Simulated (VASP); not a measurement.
CaF2 (fluorite): the cohesive energy from VASP (plane waves, PAW) at several levels of theory. Atoms are spin-polarised in a large box without symmetry, with the spin fixed by Hund's rule, and may not be in the lowest state of each functional; no zero-point energy is added.

| level | cohesive energy (eV/atom) | error against measurement |
|---|---|---|
| LDA | 6.08 | +11.9 % |
| PBE | 5.31 | -2.2 % |
| PBEsol | 5.55 | +2.2 % |
| SCAN | 5.49 | +1.1 % |

Measured: 5.43 eV/atom at 0 K (as given by CRC Handbook of Chemistry and Physics, Standard Thermodynamic Properties of Chemical Substances; atomisation enthalpy at 298 K (5.405) less the gas atoms' H298-H0 (0.066), plus the solid's thermal (0.040) and zero-point (0.047) energy from a Debye model with theta = 482 K fitted to S(298) = 68.5 J/(mol K); atoms in their measured spin-orbit ground levels; the uncertainty is an estimate of this correction alone).

The cell of the LDA run:

```
CaF2
1.0
    0.00000     2.67141     2.67141
    2.67141     0.00000     2.67141
    2.67141     2.67141     0.00000
Ca F
1 2
Direct
  0.00000   0.00000   0.00000
  0.25000   0.25000   0.25000
  0.75000   0.75000   0.75000
```

Only levels that ran to the end are used. Left out are those held back, those with too coarse a band path, GW runs whose mesh misses a band edge, hybrids' fits of cells that aren't cubic and levels without matching references; a question may draw on a part of the rest.
